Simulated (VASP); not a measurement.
Calculation: PBEsol GGA, VASP's PBE PAW potentials (set 64) (plane waves; VASP).

The input files of a VASP run:

INCAR:
```
SYSTEM=Ge2W
PREC=Accurate; ENCUT=400; LREAL=.FALSE.
LASPH=.TRUE.; ICHARG=11
EDIFF=1E-7; NELM=100; ALGO=Normal
LMAXMIX=6
ISMEAR=0; SIGMA=0.05
GGA=PS
LWAVE=.FALSE.; LCHARG=.FALSE.; LORBIT=11
```

**KPOINTS**
```
k-points along high-symmetry lines
10
Line-mode
Reciprocal
  0.000000   0.000000   0.000000 ! GAMMA
  0.000000   0.000000   0.500000 ! X

  0.000000   0.000000   0.500000 ! X
  0.250000   0.250000   0.250000 ! P

  0.250000   0.250000   0.250000 ! P
  0.000000   0.500000   0.000000 ! N

  0.000000   0.500000   0.000000 ! N
  0.000000   0.000000   0.000000 ! GAMMA

  0.000000   0.000000   0.000000 ! GAMMA
  0.500000   0.500000  -0.500000 ! M

  0.500000   0.500000  -0.500000 ! M
  0.291062   0.708938  -0.291062 ! S

 -0.291062   0.291062   0.291062 ! S_0
  0.000000   0.000000   0.000000 ! GAMMA

  0.000000   0.000000   0.500000 ! X
 -0.082123   0.082123   0.500000 ! R

  0.500000   0.500000  -0.082123 ! G
  0.500000   0.500000  -0.500000 ! M
```

### POSCAR
```
Ge2W
1
   -1.6515532596     1.6515532596     4.0978221836
    1.6515532596    -1.6515532596     4.0978221836
    1.6515532596     1.6515532596    -4.0978221836
Ge W
2 1
Direct
  0.3372205691   0.3372205691   0.0000000000
  0.6627794309   0.6627794309   0.0000000000
  0.0000000000   0.0000000000   0.0000000000
```

POTCAR, in this order: Ge_d W_sv (PBE.64 set). Program: vasp_std. Read from the step before: CHGCAR.

The run wrote:

**OSZICAR**
```
       N       E                     dE             d eps       ncg     rms          rms(c)
DAV:   1     0.284327466389E+03    0.28433E+03   -0.18810E+04  5380   0.381E+03
DAV:   2     0.113862787145E+02   -0.27294E+03   -0.26890E+03  4541   0.610E+02
DAV:   3    -0.218434073577E+02   -0.33230E+02   -0.32642E+02  5308   0.162E+02
DAV:   4    -0.228791930355E+02   -0.10358E+01   -0.10317E+01  5337   0.300E+01
DAV:   5    -0.228944131970E+02   -0.15220E-01   -0.15215E-01  5515   0.414E+00
DAV:   6    -0.228948251385E+02   -0.41194E-03   -0.41191E-03  5643   0.596E-01
DAV:   7    -0.228948404520E+02   -0.15314E-04   -0.15314E-04  5888   0.105E-01
DAV:   8    -0.228948408665E+02   -0.41448E-06   -0.41408E-06  5477   0.144E-02
DAV:   9    -0.228948408874E+02   -0.20921E-07   -0.20306E-07  4383   0.303E-03
   1 F= -.22894841E+02 E0= -.22893913E+02  d E =-.185637E-02
```

**OUTCAR**
```
 val. band max:       10.2910946955   @ k =   0.0000   0.5000   0.0000

 cond. band min:      10.3168346617   @ k =   0.5000   0.5000  -0.3143



 k-point     1 :       0.0000    0.0000    0.0000
  band No.  band energies     occupation
      1     -63.7155      2.00000
      2     -27.9415      2.00000
      3     -27.9284      2.00000
      4     -27.9284      2.00000
      5     -14.4507      2.00000
      6     -14.4484      2.00000
      7     -14.4205      2.00000
      8     -14.4009      2.00000
      9     -14.4009      2.00000
     10     -14.3708      2.00000
     11     -14.3551      2.00000
     12     -14.3551      2.00000
     13     -14.3537      2.00000
     14     -14.3063      2.00000
     15      -3.9281      2.00000
     16       3.8161      2.00000
     17       5.2871      2.00000
     18       7.3472      2.00000
     19       7.7431      2.00000
     20       7.7431      2.00000
     21      10.9979      0.00000
     22      12.7382      0.00000
     23      13.6542      0.00000
     24      13.6542      0.00000
     25      14.2411      0.00000

 k-point     2 :       0.0000    0.0000    0.0556
  band No.  band energies     occupation
      1     -63.7152      2.00000
      2     -27.9405      2.00000
      3     -27.9330      2.00000
      4     -27.9326      2.00000
      5     -14.4518      2.00000
      6     -14.4462      2.00000
      7     -14.4218      2.00000
      8     -14.4031      2.00000
      9     -14.4006      2.00000
     10     -14.3681      2.00000
     11     -14.3609      2.00000
     12     -14.3563      2.00000
     13     -14.3473      2.00000
     14     -14.3057      2.00000
     15      -3.8331      2.00000
     16       3.9064      2.00000
     17       5.1080      2.00000
     18       7.3646      2.00000
     19       7.5405      2.00000
     20       7.9900      2.00000
     21      10.5593      0.00000
     22      12.4605      0.00000
     23      13.5372      0.00000
     24      13.7023      0.00000
...
```

Ge2W is a metal in this run: the 42 electrons would fill 21 bands, but only 20 are filled at Γ. The "val. band max" and "cond. band min" lines are just the highest filled and lowest empty levels on the path, on either side of the Fermi level, and their difference is no band gap.

The density is held fixed in this step, so its total energy and stress have no physical meaning. Unless said otherwise, spin-orbit coupling is left out, though it shifts the bands of the heavy elements here.

The structure comes from a measured Ge2W entry (I4/mmm) of the Crystallography Open Database, whose conditions weren't checked. It was relaxed first.
